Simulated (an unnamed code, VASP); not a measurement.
**AlTe2: VASP beside the unnamed code**

```
CELL_PARAMETERS angstrom
4.71323 0.00000 0.00000
0.00000 4.71323 0.00000
0.00000 0.00000 3.90250
ATOMIC_POSITIONS crystal
Al 0.50000 0.50000 0.50000
Te 0.00000 0.50000 0.00000
Te 0.50000 0.00000 0.00000
```

Alike in both runs: functional PBE; k mesh 4 × 4 × 6; occupations gaussian, width 0.1 eV; no spin polarisation.

The unnamed code relaxed the structure, and its values are those at the end. VASP's run is a single point on that final structure, the one shown.

|  | VASP | unnamed code |
| --- | --- | --- |
| version | VASP 6.6.1 | unnamed code |
| potentials or method | VASP PAW PBE potentials, release 64 (Al, Te) | scalar-relativistic, plane waves, PAW |
| plane-wave cutoff (eV) | 520 | 420 |
| valence electrons in the cell | 15 | 35 |

```tsv
	VASP	unnamed code	unnamed code less VASP
gap on the k mesh at the Fermi level (eV)	none	none	-
pressure (GPa)	-0.1	-0.1	+0.01
```

A gap of «none» marks a metal or a gap that the smearing closes. With one functional, cell and mesh, what is left measures potentials, basis and numerics. The two sets of potentials don't hold the same shells in valence.

Spin-orbit coupling is left out, which matters for the levels of Te.

How long it took:

- unnamed code: 27 s of wall time on 1 thread of an Intel Xeon Platinum 8375C (Ice Lake), started by `dft run input.yaml --threads 1 --pin off --max-ram 2048MiB --backend cpu --events-out ev --progress --plain --runs-dir out`.

Each time is that of a single run on a host shared with other jobs, which can slow it. The unnamed code's time covers its whole relaxation, of 13 steps. The unnamed code was a development build.
